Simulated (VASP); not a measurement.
All values below come from PBEsol GGA, VASP's PBE PAW potentials (set 64) (plane waves; VASP 6.6.1).

VASP ran on this input.

KPOINTS:
```
Automatic mesh
0
Gamma
10 10 10
0 0 0
```

### INCAR
```
! general
SYSTEM  = MnN
PREC    = Accurate
ENCUT   = 520   ! plane-wave cut-off (eV)
LREAL   = .FALSE.   ! projection in real space or not
LASPH   = .TRUE.   ! aspherical one-centre terms

! electronic loop
EDIFF   = 1E-6   ! SCF stop (eV)
NELM    = 100   ! most electronic steps
ALGO    = Normal   ! blocked Davidson
LMAXMIX = 4

! smearing
ISMEAR  = 0   ! Gaussian
SIGMA   = 0.05   ! width (eV)

! functional
GGA     = PS   ! PBEsol

! spin
ISPIN   = 2
MAGMOM  = 4.0 0.0

! ions
IBRION  = 2
NSW     = 60   ! most ionic steps
ISIF    = 3
EDIFFG  = -0.01

! output
LWAVE   = .FALSE.
LCHARG  = .FALSE.
LORBIT  = 10
```

POSCAR:
```
MnN
1
    1.4883370000     0.8592920000     2.5472810000
   -1.4883370000     0.8592920000     2.5472810000
    0.0000000000    -1.7185830000     2.5472810000
Mn N
1 1
Direct
  0.7624000000   0.7624000000   0.7624000000
  0.2376000000   0.2376000000   0.2376000000
```

POTCAR, in this order: Mn_pv N (PBE.64 set). Program: vasp_std.

Output of the run:

OSZICAR:
```
...
DAV:   6    -0.189060125456E+02    0.73528E-05   -0.23950E-05  7618   0.526E-02    0.103E-02
DAV:   7    -0.189060113222E+02    0.12234E-05   -0.32052E-06  7533   0.203E-02    0.248E-03
DAV:   8    -0.189060112449E+02    0.77343E-07   -0.27576E-07  3501   0.547E-03
   4 F= -.18906011E+02 E0= -.18905041E+02  d E =-.306407E+00  mag=     2.2933
       N       E                     dE             d eps       ncg     rms          rms(c)
DAV:   1    -0.189058223241E+02    0.18900E-03   -0.27564E+00 10124   0.452E+01    0.140E+00
DAV:   2    -0.189274622715E+02   -0.21640E-01   -0.24504E-01  7058   0.610E+00    0.728E-01
DAV:   3    -0.189254351005E+02    0.20272E-02   -0.89235E-03  8213   0.177E+00    0.385E-01
DAV:   4    -0.189242766071E+02    0.11585E-02   -0.35675E-03  7380   0.870E-01    0.228E-01
DAV:   5    -0.189243255101E+02   -0.48903E-04   -0.23209E-04  7709   0.270E-01    0.111E-01
DAV:   6    -0.189243209712E+02    0.45390E-05   -0.29508E-05  7758   0.830E-02    0.380E-02
DAV:   7    -0.189243203415E+02    0.62968E-06   -0.74163E-06  8864   0.382E-02
   5 F= -.18924320E+02 E0= -.18923289E+02  d E =-.183091E-01  mag=     2.4924
       N       E                     dE             d eps       ncg     rms          rms(c)
DAV:   1    -0.189256031015E+02   -0.12821E-02   -0.27708E+00 10189   0.451E+01    0.127E+00
DAV:   2    -0.189423252247E+02   -0.16722E-01   -0.24571E-01  7093   0.631E+00    0.693E-01
DAV:   3    -0.189400654890E+02    0.22597E-02   -0.95276E-03  7829   0.186E+00    0.368E-01
DAV:   4    -0.189389691465E+02    0.10963E-02   -0.30772E-03  8045   0.844E-01    0.196E-01
DAV:   5    -0.189390041638E+02   -0.35017E-04   -0.22547E-04  7135   0.251E-01    0.664E-02
DAV:   6    -0.189389922438E+02    0.11920E-04   -0.33657E-05  7856   0.871E-02    0.291E-02
DAV:   7    -0.189389903560E+02    0.18878E-05   -0.61713E-06  8487   0.382E-02    0.105E-02
DAV:   8    -0.189389907792E+02   -0.42322E-06   -0.59775E-07  3543   0.162E-02
   6 F= -.18938991E+02 E0= -.18937794E+02  d E =-.329795E-01  mag=     2.5385
       N       E                     dE             d eps       ncg     rms          rms(c)
DAV:   1    -0.189042323726E+02    0.34758E-01   -0.11212E+01 10459   0.904E+01    0.248E+00
DAV:   2    -0.189616320603E+02   -0.57400E-01   -0.86921E-01  7100   0.120E+01    0.141E+00
DAV:   3    -0.189530717199E+02    0.85603E-02   -0.38163E-02  7712   0.370E+00    0.783E-01
DAV:   4    -0.189491260139E+02    0.39457E-02   -0.12751E-02  7856   0.168E+00    0.526E-01
DAV:   5    -0.189493281595E+02   -0.20215E-03   -0.82478E-04  7204   0.482E-01    0.198E-01
DAV:   6    -0.189492737964E+02    0.54363E-04   -0.14527E-04  7464   0.191E-01    0.780E-02
DAV:   7    -0.189492733750E+02    0.42135E-06   -0.25005E-05  9017   0.870E-02    0.224E-02
DAV:   8    -0.189492748275E+02   -0.14524E-05   -0.22699E-06  6068   0.299E-02    0.833E-03
DAV:   9    -0.189492748984E+02   -0.70988E-07   -0.42884E-07  3550   0.104E-02
   7 F= -.18949275E+02 E0= -.18948490E+02  d E =-.432637E-01  mag=     2.7137
       N       E                     dE             d eps       ncg     rms          rms(c)
DAV:   1    -0.189468782147E+02    0.23966E-02   -0.50952E-01 10381   0.191E+01    0.532E-01
DAV:   2    -0.189503015231E+02   -0.34233E-02   -0.47118E-02  7009   0.277E+00    0.331E-01
DAV:   3    -0.189499266868E+02    0.37484E-03   -0.17421E-03  7846   0.788E-01    0.157E-01
DAV:   4    -0.189497196135E+02    0.20707E-03   -0.60418E-04  8494   0.366E-01    0.884E-02
DAV:   5    -0.189497288362E+02   -0.92227E-05   -0.43521E-05  7079   0.112E-01    0.282E-02
DAV:   6    -0.189497264851E+02    0.23511E-05   -0.82206E-06  7534   0.431E-02    0.135E-02
DAV:   7    -0.189497261149E+02    0.37023E-06   -0.90665E-07  3806   0.161E-02
   8 F= -.18949726E+02 E0= -.18948876E+02  d E =-.437149E-01  mag=     2.7078
       N       E                     dE             d eps       ncg     rms          rms(c)
DAV:   1    -0.189496075655E+02    0.11892E-03   -0.28438E-02 10028   0.455E+00    0.127E-01
DAV:   2    -0.189498106596E+02   -0.20309E-03   -0.27521E-03  7016   0.670E-01    0.760E-02
DAV:   3    -0.189497897338E+02    0.20926E-04   -0.98852E-05  7823   0.187E-01    0.376E-02
DAV:   4    -0.189497777819E+02    0.11952E-04   -0.33409E-05  8347   0.886E-02    0.214E-02
DAV:   5    -0.189497783095E+02   -0.52762E-06   -0.25114E-06  6182   0.269E-02
   9 F= -.18949778E+02 E0= -.18948950E+02  d E =-.437671E-01  mag=     2.7095
       N       E                     dE             d eps       ncg     rms          rms(c)
DAV:   1    -0.189491607340E+02    0.61705E-03   -0.88460E-01 10153   0.230E+01    0.871E-01
DAV:   2    -0.189529196426E+02   -0.37589E-02   -0.95243E-02  7065   0.387E+00    0.510E-01
DAV:   3    -0.189518124071E+02    0.11072E-02   -0.37877E-03  8234   0.112E+00    0.289E-01
DAV:   4    -0.189511831146E+02    0.62929E-03   -0.15499E-03  8012   0.616E-01    0.136E-01
DAV:   5    -0.189511963777E+02   -0.13263E-04   -0.14066E-04  7191   0.191E-01    0.528E-02
DAV:   6    -0.189511900679E+02    0.63098E-05   -0.16240E-05  7942   0.628E-02    0.220E-02
DAV:   7    -0.189511897443E+02    0.32362E-06   -0.24780E-06  6064   0.259E-02
  10 F= -.18951190E+02 E0= -.18950512E+02  d E =-.141143E-02  mag=     2.7166
       N       E                     dE             d eps       ncg     rms          rms(c)
DAV:   1    -0.189511869743E+02    0.30936E-05   -0.11413E-02  9904   0.264E+00    0.999E-02
DAV:   2    -0.189512388857E+02   -0.51911E-04   -0.12648E-03  7065   0.452E-01    0.585E-02
DAV:   3    -0.189512244498E+02    0.14436E-04   -0.50679E-05  8231   0.127E-01    0.333E-02
DAV:   4    -0.189512162395E+02    0.82104E-05   -0.20178E-05  8071   0.700E-02    0.149E-02
DAV:   5    -0.189512163484E+02   -0.10890E-06   -0.18578E-06  4972   0.223E-02
  11 F= -.18951216E+02 E0= -.18950529E+02  d E =-.143804E-02  mag=     2.7161
       N       E                     dE             d eps       ncg     rms          rms(c)
DAV:   1    -0.189524103534E+02   -0.11941E-02   -0.79300E-02  9385   0.640E+00    0.419E-01
DAV:   2    -0.189520008785E+02    0.40947E-03   -0.11349E-02  7226   0.178E+00    0.305E-01
DAV:   3    -0.189514739348E+02    0.52694E-03   -0.12470E-03  7669   0.670E-01    0.120E-01
DAV:   4    -0.189513704222E+02    0.10351E-03   -0.43969E-04  7815   0.262E-01    0.689E-02
DAV:   5    -0.189513681109E+02    0.23113E-05   -0.18708E-05  7094   0.586E-02    0.205E-02
DAV:   6    -0.189513654189E+02    0.26921E-05   -0.10710E-05  7597   0.434E-02    0.102E-02
DAV:   7    -0.189513650031E+02    0.41581E-06   -0.83333E-07  3720   0.142E-02
  12 F= -.18951365E+02 E0= -.18950595E+02  d E =-.148655E-03  mag=     2.7101
       N       E                     dE             d eps       ncg     rms          rms(c)
DAV:   1    -0.189513849274E+02   -0.19509E-04   -0.12113E-03  9172   0.793E-01    0.523E-02
DAV:   2    -0.189513788729E+02    0.60544E-05   -0.17806E-04  7205   0.222E-01    0.380E-02
DAV:   3    -0.189513707264E+02    0.81465E-05   -0.19365E-05  7674   0.834E-02    0.151E-02
DAV:   4    -0.189513690490E+02    0.16775E-05   -0.69949E-06  7639   0.333E-02    0.861E-03
DAV:   5    -0.189513690128E+02    0.36113E-07   -0.26846E-07  3543   0.753E-03
  13 F= -.18951369E+02 E0= -.18950610E+02  d E =-.152664E-03  mag=     2.7109
       N       E                     dE             d eps       ncg     rms          rms(c)
DAV:   1    -0.189520318131E+02   -0.66276E-03   -0.15772E-02  7142   0.277E+00    0.280E-01
DAV:   2    -0.189517265327E+02    0.30528E-03   -0.37910E-03  7030   0.115E+00    0.246E-01
DAV:   3    -0.189514022557E+02    0.32428E-03   -0.60131E-04  7571   0.477E-01    0.607E-02
DAV:   4    -0.189513819503E+02    0.20305E-04   -0.14362E-04  7317   0.129E-01    0.361E-02
DAV:   5    -0.189513801677E+02    0.17826E-05   -0.28880E-06  7396   0.259E-02    0.120E-02
DAV:   6    -0.189513791859E+02    0.98176E-06   -0.46734E-06  7450   0.245E-02
  14 F= -.18951379E+02 E0= -.18950689E+02  d E =-.101731E-04  mag=     2.7157
```

**OUTCAR**
```
------------------------ aborting loop because EDIFF is reached ----------------------------------------
  FORCE on cell =-STRESS in cart. coord.  units (eV):
  Direction    XX          YY          ZZ          XY          YZ          ZX
  --------------------------------------------------------------------------------------
  Total       -0.0071087     -0.0071087     -0.0121345      0.0000000     -0.0000000      0.0000000
  in kB       -0.6849889     -0.6849888     -1.1692828      0.0000000     -0.0000001      0.0000000
  external PRESSURE =      -0.8464201 kB  Pullay stress =       0.0000000 kB
  volume of cell :       16.63
      direct lattice vectors                 reciprocal lattice vectors
     1.432457474  0.827029912  2.339162969     0.349050502  0.201524424  0.142501090
    -1.432457474  0.827029912  2.339162969    -0.349050502  0.201524424  0.142501090
    -0.000000000 -1.654058945  2.339162997     0.000000000 -0.403048844  0.142501166
 POSITION                                       TOTAL-FORCE (eV/Angst)
 -----------------------------------------------------------------------------------
     -0.00000      0.00000      5.26332         0.000000     -0.000000     -0.002500
     -0.00000      0.00000      1.75417        -0.000000      0.000000      0.002500
 -----------------------------------------------------------------------------------
    total drift:                               -0.000000      0.000000      0.000465
  FREE ENERGIE OF THE ION-ELECTRON SYSTEM (eV)
  ---------------------------------------------------
  free  energy   TOTEN  =       -18.9513791859 eV

  energy  without entropy=      -18.9499993927  energy(sigma->0) =      -18.95068929

 total charge

# of ion       s       p       d       tot
------------------------------------------
    1        0.313   6.382   5.143  11.838
    2        1.232   2.476   0.000   3.708
--------------------------------------------------
tot          1.545   8.858   5.143  15.546

 magnetization (x)

# of ion       s       p       d       tot
------------------------------------------
    1        0.026   0.018   2.563   2.607
    2        0.006   0.043   0.000   0.049
--------------------------------------------------
tot          0.032   0.062   2.563   2.657

 reached required accuracy - stopping structural energy minimisation
```
(Selected blocks of OUTCAR.)

File CONTCAR:
```
MnN
   1.00000000000000
     1.4324574736951199    0.8270299120095148    2.3391629690815372
    -1.4324574736951199    0.8270299120095148    2.3391629690815372
    -0.0000000000000000   -1.6540589451431178    2.3391629967264214
  Mn              N
     1     1
Direct
     0.7500282681750480    0.7500282681750480    0.7500282681390655
     0.2499717318249521    0.2499717318249521    0.2499717318609344
```

**OUTCAR**
```
 val. band max:       10.7034863435   @ k =  -0.2000   0.2000   0.0000

 cond. band min:      10.7195674640   @ k =   0.1000   0.1000  -0.0000


 Fermi energy:        10.7161414155

 spin component 1

 k-point     1 :       0.0000    0.0000    0.0000
  band No.  band energies     occupation
      1     -39.2993      1.00000
      2     -39.2993      1.00000
      3     -39.2993      1.00000
      4      -7.5862      1.00000
      5       7.2986      1.00000
      6       7.2986      1.00000
      7       7.2986      1.00000
      8       8.2221      1.00000
      9       8.2221      1.00000
     10       8.8937      1.00000
     11       8.8937      1.00000
     12       8.8938      1.00000
     13      16.8194      0.00000
     14      26.1278      0.00000
     15      29.8379      0.00000

 k-point     2 :       0.1000   -0.0000   -0.0000
  band No.  band energies     occupation
      1     -39.3187      1.00000
      2     -39.3016      1.00000
      3     -39.3015      1.00000
      4      -7.3817      1.00000
      5       6.6591      1.00000
      6       6.9489      1.00000
      7       6.9489      1.00000
      8       7.6276      1.00000
      9       7.6276      1.00000
     10       8.9181      1.00000
     11      10.0625      1.00000
     12      10.0625      1.00000
     13      17.3521      0.00000
     14      25.3570      0.00000
     15      29.6360      0.00000

 k-point     3 :       0.2000   -0.0000   -0.0000
  band No.  band energies     occupation
      1     -39.3692      1.00000
      2     -39.3073      1.00000
      3     -39.3073      1.00000
      4      -6.7999      1.00000
      5       5.1391      1.00000
      6       5.8684      1.00000
      7       5.8684      1.00000
      8       7.8806      1.00000
      9       7.8806      1.00000
     10       9.0629      1.00000
     11      11.5009      0.00000
     12      11.5009      0.00000
     13      18.3318      0.00000
...
```

Energy and stress use the plane-wave basis of the starting cell. The moments were started parallel, and other spin orders were not tried in this run.

The structure was generated: MnN was put into the alpha-GeTe type (R3m), which need not be its known phase. This run relaxes it. It ends in space group Fm-3m. Symmetry was kept, so distortions that lower it aren't found.
